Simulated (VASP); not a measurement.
The system is Be3CdSe4.

```
Be Cd Se
1.0
    -2.55038    2.55038    5.06507
     2.55038   -2.55038    5.06507
     2.55038    2.55038   -5.06507
Be Cd Se
3 1 4
Direct
  0.25000 0.75000 0.50000
  0.50000 0.50000 0.00000
  0.75000 0.25000 0.50000
  0.00000 0.00000 0.00000
  0.00000 0.50000 0.50000
  0.25808 0.25808 0.00000
  0.50000 0.00000 0.50000
  0.74192 0.74192 0.00000
```

The cell was built by a generator and needn't be a form met in nature.

| Quantity | Value |
| --- | --- |
| Program | VASP 6.6.1 |
| Task | relaxation of cell and atoms |
| Functional | PBE |
| Potentials or basis | VASP PAW PBE potentials, release 64 (Be, Cd, Se) |
| Cutoff | 520 eV |
| k mesh | 4 × 4 × 4 |
| Occupations | gaussian, width 0.15 eV |
| Spin | no spin polarisation |

At the start: pressure 6.2 GPa; volume 16.47 Å³/atom.

How do energy, volume and symmetry change on relaxing?

Over 6 steps the energy falls by 55.8 meV/atom and the volume is 17.51 Å³/atom (+6.3 %); space group I4/mmm (No. 139, to 0.05 Å).

Step by step:
```tsv
step	energy change (eV)	largest force (eV/Å)	pressure (GPa)	volume (Å³)
1	0.0000	1.5938	6.21	131.78
2	-0.3176	0.7781	-2.11	144.34
3	-0.3190	0.8304	-1.73	143.36
4	-0.4087	0.4862	-0.79	141.75
5	-0.4434	0.1498	0.66	139.51
6	-0.4465	0.0262	0.25	140.05
```

Final structure:
```cif
data_structure
_symmetry_space_group_name_H-M 'P 1'
_symmetry_Int_Tables_number 1
_cell_length_a 6.2995
_cell_length_b 6.2995
_cell_length_c 6.2995
_cell_angle_alpha 130.805
_cell_angle_beta 130.805
_cell_angle_gamma 72.124
_cell_volume 140.05
loop_
_atom_site_label
_atom_site_type_symbol
_atom_site_fract_x
_atom_site_fract_y
_atom_site_fract_z
_atom_site_occupancy
Be1 Be 0.25000 0.75000 0.50000 1
Be2 Be 0.50000 0.50000 0.00000 1
Be3 Be 0.75000 0.25000 0.50000 1
Cd1 Cd 0.00000 0.00000 0.00000 1
Se1 Se 0.00000 0.50000 0.50000 1
Se2 Se 0.27562 0.27562 0.00000 1
Se3 Se 0.50000 0.00000 0.50000 1
Se4 Se 0.72438 0.72438 0.00000 1
```

Caveat: the k mesh is coarse (spacing up to 0.44 Å⁻¹), so the values aren't converged; the relaxation stopped at a loose force limit of 0.08 eV/Å, so its end isn't a converged minimum.

Timing: the PBE cell relaxation behind this (8 atoms in its input) took 27 s of wall time on 4 MPI ranks of Intel Xeon 6975P-C (Granite Rapids). Command: `mpirun -np 4 vasp_std > vasp.out`. The host was shared with other jobs, which can slow a run.
